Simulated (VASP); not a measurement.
# Zr3WSe2 (an interface model) (w_r2.s) in VASP: relaxation of the atoms with PBEsol+D3(BJ)

Aim: the relaxation of the atoms of Zr3WSe2 (an interface model) (w_r2.s) with PBEsol+D3(BJ).

Everything below comes from runs of VASP 6.6.1. Logs are shortened: lines on timing, memory, paths and dates and some standing lists are left out, and cuts for length are marked.

## 1. The cell of the first run

The cell holds layers of an interface, 6 atoms: a = 3.240 Å, b = 3.240 Å, c = 25.289 Å, α = 90.00°, β = 90.00°, γ = 120.00°.

## 2. Relaxation of the atoms, PBEsol+D3(BJ)

The input, INCAR:

```
PREC = Accurate
ENCUT = 450
EDIFF = 1E-7
ISMEAR = 1
SIGMA = 0.1
LREAL = False
LASPH = True
NELM = 120
ALGO = Normal
ISIF = 2
LWAVE = False
LCHARG = False
LDIPOL = True
IDIPOL = 3
DIPOL = 0.5 0.5 0.494
GGA = PS
IVDW = 12
IBRION = 2
NSW = 80
EDIFFG = -0.02
GGA_COMPAT = False
NELMIN = 4
NELMDL = -8
```

The input, KPOINTS:

```
Automatic mesh
0
Gamma
  12 12 1
```

The input, POSCAR:

```
Zr3WSe2
1.0
    3.2404416775      0.0000000000      0.0000000000
   -1.6202208388      2.8063048122      0.0000000000
    0.0000000000      0.0000000000     25.2891205146
Zr Se W
3 2 1
Selective dynamics
Direct
    0.3333333333      0.6666666667      0.2767988707  F F F
    0.6666666667      0.3333333333      0.3704384225  T T T
    0.3333333333      0.6666666667      0.4678844357  T T T
    0.6666666667      0.3333333333      0.5473229737  T T T
    0.6666666667      0.3333333333      0.6830547122  T T T
    0.3333333333      0.6666666667      0.6167718501  T T T
```

Potentials or basis: VASP PAW PBE potentials, release 64 (Zr_sv, Se, W_sv).

Command:

```sh
$ cat potpaw_PBE.64/Zr_sv/POTCAR potpaw_PBE.64/Se/POTCAR potpaw_PBE.64/W_sv/POTCAR > POTCAR
$ mpirun -np 1 vasp_std > vasp.out
```

OUTCAR:

```text
PREC = Accurate
   ENCUT = 450
   EDIFF = 1E-7
   ISMEAR = 1
   LREAL = False
   LASPH = True
   NELM = 120
   ISIF = 2
   GGA = PS
   IVDW = 12
   IBRION = 2
   NSW = 80
   EDIFFG = -0.02
   NELMIN = 4
   NELMDL = -8
 IVDW          = 12

 ion  position               nearest neighbor table
   1  0.333  0.667  0.277-   2 3.02   2 3.02   2 3.02
   2  0.667  0.333  0.370-   1 3.02   1 3.02   1 3.02   3 3.09   3 3.09   3 3.09
   3  0.333  0.667  0.468-   4 2.75   4 2.75   4 2.75   2 3.09   2 3.09   2 3.09
   4  0.667  0.333  0.547-   6 2.57   6 2.57   6 2.57   3 2.75   3 2.75   3 2.75
   5  0.667  0.333  0.683-   6 2.51   6 2.51   6 2.51
   6  0.333  0.667  0.617-   5 2.51   5 2.51   5 2.51   4 2.57   4 2.57   4 2.57

  LATTYP: Found a hexagonal cell.
 ALAT       =     3.2404416775
 C/A-ratio  =     7.8042202365

  Lattice vectors:

 A1 = (   3.2404416775,   0.0000000000,   0.0000000000)
 A2 = (  -1.6202208388,   2.8063048122,   0.0000000000)
 A3 = (   0.0000000000,   0.0000000000,  25.2891205146)

Analysis of symmetry for initial positions (statically):
=====================================================================
 Subroutine PRICEL returns:
 Original cell was already a primitive cell.

 Routine SETGRP: Setting up the symmetry group for a
 hexagonal supercell.

 Subroutine GETGRP returns: Found  6 space group operations
 (whereof  6 operations were pure point group operations)
 out of a pool of 24 trial point group operations.

The static configuration has the point symmetry C_3v.

Analysis of symmetry for dynamics (positions and initial velocities):
=====================================================================
 Subroutine PRICEL returns:
 Original cell was already a primitive cell.

 Routine SETGRP: Setting up the symmetry group for a
 hexagonal supercell.

 Subroutine GETGRP returns: Found  6 space group operations
 (whereof  6 operations were pure point group operations)
 out of a pool of 24 trial point group operations.

The dynamic configuration has the point symmetry C_3v.

Analysis of constrained symmetry for selective dynamics:
=====================================================================
 Subroutine PRICEL returns:
 Original cell was already a primitive cell.

 Routine SETGRP: Setting up the symmetry group for a
 hexagonal supercell.

 Subroutine GETGRP returns: Found  6 space group operations
 (whereof  6 operations were pure point group operations)
 out of a pool of 24 trial point group operations.

The constrained configuration has the point symmetry C_3v.

 Subroutine INISYM returns: Found  6 space group operations
 (whereof  6 operations are pure point group operations),
 and found     1 'primitive' translations

----------------------------------------------------------------------------------------

                                     Primitive cell

  volume of cell :     229.9708

  direct lattice vectors                    reciprocal lattice vectors
     3.240441677  0.000000000  0.000000000     0.308599907  0.178170239  0.000000000
    -1.620220839  2.806304812  0.000000000     0.000000000  0.356340479  0.000000000
     0.000000000  0.000000000 25.289120515     0.000000000  0.000000000  0.039542696

  length of vectors
     3.240441677  3.240441678 25.289120515     0.356340479  0.356340479  0.039542696

  position of ions in fractional coordinates (direct lattice)
     0.333333333  0.666666667  0.276798871
     0.666666667  0.333333333  0.370438423
     0.333333333  0.666666667  0.467884436
     0.666666667  0.333333333  0.547322974
     0.666666667  0.333333333  0.683054712
     0.333333333  0.666666667  0.616771850

  ion indices of the primitive-cell ions
   primitive index   ion index
                 1           1
                 2           2
                 3           3
                 4           4
                 5           5
                 6           6

----------------------------------------------------------------------------------------

 KPOINTS: Automatic mesh

Automatic generation of k-mesh.
 Grid dimensions read from file:
 generate k-points for:   12   12    1

 Generating k-lattice:

  Cartesian coordinates                     Fractional coordinates (reciprocal lattice)
     0.025716659  0.014847520  0.000000000     0.083333333 -0.000000000  0.000000000
     0.000000000  0.029695040  0.000000000     0.000000000  0.083333333  0.000000000
     0.000000000  0.000000000  0.039542696     0.000000000  0.000000000  1.000000000

  Length of vectors
     0.029695040  0.029695040  0.039542696

  Shift w.r.t. Gamma in fractional coordinates (k-lattice)
     0.000000000  0.000000000  0.000000000

 Subroutine IBZKPT returns following result:
 ===========================================

 Found     19 irreducible k-points:

 Following reciprocal coordinates:
            Coordinates               Weight
  0.000000  0.000000  0.000000      1.000000
  0.083333  0.000000  0.000000      6.000000
  0.166667  0.000000  0.000000      6.000000
  0.250000 -0.000000  0.000000      6.000000
  0.333333  0.000000  0.000000      6.000000
  0.416667  0.000000  0.000000      6.000000
[... 11 lines left out ...]
  0.333333  0.250000  0.000000     12.000000
  0.333333  0.333333  0.000000      2.000000
   k-points           NKPTS =     19   k-points in BZ     NKDIM =     19   number of bands    NBANDS=     37
   number of dos      NEDOS =    301   number of ions     NIONS =      6
   total plane-waves  NPLWV = 103680
   dimension x,y,z NGX =    24 NGY =   24 NGZ =  180
   dimension x,y,z NGXF=    48 NGYF=   48 NGZF=  360
   ions per type =               3   2   1
   NGX,Y,Z   is equivalent  to a cutoff of  12.31, 12.31, 11.83 a.u.
   NGXF,Y,Z  is equivalent  to a cutoff of  24.63, 24.63, 23.67 a.u.
 SYSTEM =  unknown system
   PREC   = accura    normal or accurate (medium, high low for compatibility)
   ISTART =      0    job   : 0-new  1-cont  2-samecut
   ICHARG =      2    charge: 1-file 2-atom 10-const
   ISPIN  =      1    spin polarized calculation?
   LNONCOLLINEAR =      F non collinear calculations
   LSORBIT =      F    spin-orbit coupling
   LASPH  =      T    aspherical Exc in radial PAW
   ENCUT  =  450.0 eV  33.07 Ry    5.75 a.u.   5.60  5.60 43.74*2*pi/ulx,y,z
   NELM   =    120;   NELMIN=  4; NELMDL= -8     # of ELM steps
   EDIFF  = 0.1E-06   stopping-criterion for ELM
   LREAL  =      F    real-space projection
   EDIFFG = -.2E-01   stopping-criterion for IOM
   NSW    =     80    number of steps for IOM
   IBRION =      2    ionic relax: 0-MD 1-quasi-New 2-CG
   NFREE  =      1    steps in history (QN), initial steepest desc. (CG)
   ISIF   =      2    stress and relaxation
   ISYM   =      2    0-nonsym 1-usesym 2-fastsym
   POTIM  = 0.5000    time-step for ionic-motion
   TEBEG  =    0.0;   TEEND  =   0.0 temperature during run
   PSTRESS=    0.0 pullay stress
   NELECT =      62.0000    total number of electrons
   NUPDOWN=      -1.0000    fix difference up-down
   EMIN   =  10.00;   EMAX   =-10.00  energy-range for DOS
   EFERMI =   0.00;   METHOD = LEGACY
   ISMEAR =     1;   SIGMA  =   0.10  broadening in eV -4-tet -1-fermi 0-gaus
   EFERMI_NEDOS =   21; number of points for ismear=-14 and -15
   IALGO  =     38    algorithm
   IMIX   =      4    mixing-type and parameters
     AMIX     =   0.40;   BMIX     =  1.00
     AMIX_MAG =   1.60;   BMIX_MAG =  1.00
  volume/ion in A,a.u.               =      38.33       258.65
  Fermi-wavevector in a.u.,A,eV,Ry     =   1.057583  1.998542 15.217869  1.118482
  Thomas-Fermi vector in A             =   2.192861
   LORBIT       =      0    0 simple, 1 ext, 2 COOP (PROOUT), +10 PAW based schemes
   GGA     = PS    functional components
   LHFCALC =     F    Hartree Fock is set to
   AEXX    =    0.0000 exact exchange contribution
   IVDW    =    12    specifies the selected vdW correction
   LEPSILON=     F    determine dielectric tensor
   LRPA    =     F    only Hartree local field effects (RPA)
 conjugate gradient relaxation of ions
 non-spin polarized calculation
 Methfessel and Paxton  Order N= 1 SIGMA  =   0.10
  energy-cutoff  :      450.00
  volume of cell :      229.97
 maximum number of plane-waves:      5035
 NGX is ok and might be reduce to    24
   NGX = 11   NGY = 11   NGZ = 87

 dipolmoment           0.000000      0.000000      1.076275 electrons x Angstroem

--------------------------------------- Ionic step        1  -------------------------------------------

 number of electron      62.0000001 magnetization

 Free energy of the ion-electron system (eV)
  ---------------------------------------------------
  ext. energy  EPLUGINS =         0.00000000
  ---------------------------------------------------
  free energy    TOTEN  =       -49.36864152 eV

  energy without entropy =      -49.36326870  energy(sigma->0) =      -49.36685058

------------------------ aborting loop because EDIFF is reached ----------------------------------------

 Edisp (eV)   -2.72019

 E8    (eV) :    -1.9572

  FORCE on cell =-STRESS in cart. coord.  units (eV):
  Direction    XX          YY          ZZ          XY          YZ          ZX
  --------------------------------------------------------------------------------------
  -------------------------------------------------------------------------------------
  Total      -2.18492    -2.18492     0.09192     0.00000     0.00000    -0.00000
  in kB     -15.22206   -15.22206     0.64039     0.00000     0.00000    -0.00000
  external pressure =       -9.93 kB  Pullay stress =        0.00 kB
[... 157 lines left out ...]
  energy  without entropy=      -52.0865794044  energy(sigma->0) =      -52.08947307

--------------------------------------- Ionic step        5  -------------------------------------------

 number of electron      62.0000001 magnetization

 dipolmoment           0.000000      0.000000     -0.025343 electrons x Angstroem

 Free energy of the ion-electron system (eV)
  ---------------------------------------------------
  ext. energy  EPLUGINS =         0.00000000
  ---------------------------------------------------
  free energy    TOTEN  =       -49.37250300 eV

  energy without entropy =      -49.36808429  energy(sigma->0) =      -49.37103010

 E-fermi :   2.8121     XC(G=0):  -6.6004

 val. band max:        2.7773117351   @ k =   0.0000   0.0000   0.0000
 cond. band min:       2.8286068640   @ k =   0.3333   0.2500   0.0000
 fundamental gap:      0.0512951289
 Fermi energy:         2.8120877380

 k-point     1 :       0.0000    0.0000    0.0000
  band No.  band energies     occupation
      1     -72.3044      2.00000
      2     -46.0003      2.00000
      3     -45.8935      2.00000
      4     -45.4525      2.00000
      5     -36.6404      2.00000
      6     -36.3958      2.00000
[... 749 lines left out ...]
     36       3.9321     -0.00000
     37       4.7463     -0.00000

------------------------ aborting loop because EDIFF is reached ----------------------------------------

 vacuum level on the upper side and lower side of the slab       (xc-potential included)        -0.390         0.058

 Edisp (eV)   -2.71844

 E8    (eV) :    -1.9559

  FORCE on cell =-STRESS in cart. coord.  units (eV):
  Direction    XX          YY          ZZ          XY          YZ          ZX
  --------------------------------------------------------------------------------------
  -------------------------------------------------------------------------------------
  Total      -2.18668    -2.18668    -0.15866     0.00000    -0.00000     0.00000
  in kB     -15.23433   -15.23433    -1.10536     0.00000    -0.00000     0.00000
  external pressure =      -10.52 kB  Pullay stress =        0.00 kB
[... 21 lines left out ...]
  FREE ENERGIE OF THE ION-ELECTRON SYSTEM (eV)
  ---------------------------------------------------
  free  energy   TOTEN  =       -52.0909453445 eV

  energy  without entropy=      -52.0865266398  energy(sigma->0) =      -52.08947244

 reached required accuracy - stopping structural energy minimisation

 vacuum level on the upper side and lower side of the slab         6.590         7.048
```

Wall time 14 min (1 thread of Intel Xeon 6975P-C, shared host); peak memory 0.41 GiB.

What came out:

```
Free energy                : -52.0909 eV
Energy gained by relaxing  : 0.4 meV/atom
Ionic steps                : 5
Band gap on the k mesh     : zero (band 31 reaches 3.22 eV, above the bottom of band 32 at 2.41 eV)
Dispersion energy per atom : -0.453 eV
```

The path:
| step | energy change (eV) | largest force on free atoms (eV/Å) | pressure (GPa) |
| --- | --- | --- | --- |
| 1 | 0.0000 | 0.1590 | -0.99 |
| 2 | -0.0016 | 0.0888 | -1.05 |
| 3 | -0.0019 | 0.0739 | -1.08 |
| 4 | -0.0021 | 0.0416 | -1.04 |
| 5 | -0.0021 | 0.0187 | -1.05 |

Final structure:
```
CELL_PARAMETERS angstrom
3.24044 0.00000 0.00000
-1.62022 2.80630 0.00000
0.00000 0.00000 25.28912
ATOMIC_POSITIONS crystal
Zr 0.33333 0.66667 0.27680
Zr 0.66667 0.33333 0.36982
Zr 0.33333 0.66667 0.46822
Se 0.66667 0.33333 0.54704
Se 0.66667 0.33333 0.68323
W 0.33333 0.66667 0.61681
```

Levels at points of the mesh, in eV from the Fermi level:
```csv
k point,band 28,band 29,band 30,band 31,band 32,band 33,band 34,band 35
"(0.00, 0.00, 0.00)",-1.46,-0.06,-0.03,-0.03,0.69,0.69,0.83,1.10
"(0.50, 0.00, 0.00)",-2.17,-1.49,-0.70,0.41,0.74,1.17,1.33,1.34
```

Caveat: the PAW data sets were made with another functional, which shifts forces and pressure a little; spin-orbit coupling is left out, which moves the levels of the heavy elements.
